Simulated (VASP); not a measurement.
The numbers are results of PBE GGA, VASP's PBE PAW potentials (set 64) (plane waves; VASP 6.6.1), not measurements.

A VASP calculation is set up with these files.

### INCAR
```
ALGO  =  Normal
DIPOL  =  0.5 0.5 0.5
EDIFF  =  1E-6
ENCUT  =  400
GGA  =  PE
IDIPOL  =  3
ISMEAR  =  1
LASPH  =  .TRUE.
LCHARG  =  .FALSE.
LDIPOL  =  .TRUE.
LMAXMIX  =  6
LORBIT  =  11
LREAL  =  .FALSE.
LVHAR  =  .TRUE.
LWAVE  =  .FALSE.
NELM  =  100
NELMIN  =  4
PREC  =  Normal
SIGMA  =  0.1
SYSTEM  =  Ir(100) slab
```

**POSCAR**
```
Ir(100) slab
2.7377970
  0.9999999870   0.0000000000   0.0000000000
  0.0000000000   0.9999999870   0.0000000000
  0.0000000000   0.0000000000   9.7669124307
Ir
6
Cart
  0.9999999870   0.4999999935   3.1448874083
  0.4999999935   0.0000000000   3.8155771154
  0.0000000000   0.4999999935   4.5267414849
  0.4999999935   0.0000000000   5.2401709459
  0.0000000000   0.4999999935   5.9513353153
  0.4999999935   0.0000000000   6.6220250224
```

File KPOINTS:
```
Automatic
0
G
 10 10 1
0 0 0
```

POTCAR, in this order: Ir (PBE.64 set). Program: vasp_std. Read from the step before: WAVECAR.

What VASP printed:

OSZICAR:
```
       N       E                     dE             d eps       ncg     rms          rms(c)
DAV:   1    -0.504986663556E+02   -0.50499E+02   -0.26899E-03  2488   0.340E-01    0.177E-01
DAV:   2    -0.505097735646E+02   -0.11107E-01   -0.10085E-01  2552   0.206E+00    0.985E-01
DAV:   3    -0.504982192156E+02    0.11554E-01   -0.69104E-02  2584   0.172E+00    0.453E-02
DAV:   4    -0.504982482653E+02   -0.29050E-04   -0.48115E-04  1776   0.138E-01    0.165E-02
DAV:   5    -0.504982482876E+02   -0.22237E-07   -0.31151E-05  1952   0.387E-02    0.340E-03
DAV:   6    -0.504982485680E+02   -0.28045E-06   -0.79343E-07   928   0.729E-03
   1 F= -.50498249E+02 E0= -.50499021E+02  d E =0.231625E-02
```

File OUTCAR:
```
------------------------ aborting loop because EDIFF is reached ----------------------------------------
  FORCE on cell =-STRESS in cart. coord.  units (eV):
  Direction    XX          YY          ZZ          XY          YZ          ZX
  --------------------------------------------------------------------------------------
  Total       -3.4239172     -3.4239172     -0.0136945      0.0000000      0.0000000      0.0000000
  in kB      -27.3698753    -27.3698753     -0.1094699      0.0000000      0.0000000      0.0000000
  external PRESSURE =     -18.2830735 kB  Pullay stress =       0.0000000 kB
  volume of cell :      200.43
      direct lattice vectors                 reciprocal lattice vectors
     2.737796964  0.000000000  0.000000000     0.365257181  0.000000000  0.000000000
     0.000000000  2.737796964  0.000000000     0.000000000  0.365257181  0.000000000
     0.000000000  0.000000000 26.739823552     0.000000000  0.000000000  0.037397405
 POSITION                                       TOTAL-FORCE (eV/Angst)
 -----------------------------------------------------------------------------------
      0.00000      1.36890      8.61006        -0.000000      0.000000     -0.005445
      1.36890      0.00000     10.44628         0.000000      0.000000      0.007843
      0.00000      1.36890     12.39330        -0.000000      0.000000      0.008352
      1.36890      0.00000     14.34652         0.000000      0.000000     -0.008352
      0.00000      1.36890     16.29355        -0.000000      0.000000     -0.007843
      1.36890      0.00000     18.12976        -0.000000     -0.000000      0.005445
 -----------------------------------------------------------------------------------
    total drift:                                0.000000      0.000000      0.000000
  FREE ENERGIE OF THE ION-ELECTRON SYSTEM (eV)
  ---------------------------------------------------
  free  energy   TOTEN  =       -50.4982485680 eV

  energy  without entropy=      -50.5005648162  energy(sigma->0) =      -50.49902065

 total charge

# of ion       s       p       d       tot
------------------------------------------
    1        0.651   0.509   6.947   8.107
    2        0.668   0.727   6.942   8.337
    3        0.657   0.697   6.942   8.296
    4        0.657   0.697   6.942   8.296
    5        0.668   0.727   6.942   8.337
    6        0.651   0.509   6.947   8.107
--------------------------------------------------
tot          3.953   3.866  41.661  49.480
```
(Selected blocks of OUTCAR.)

The cell is a thin slab with vacuum, built from Ir (fcc): (100) face.
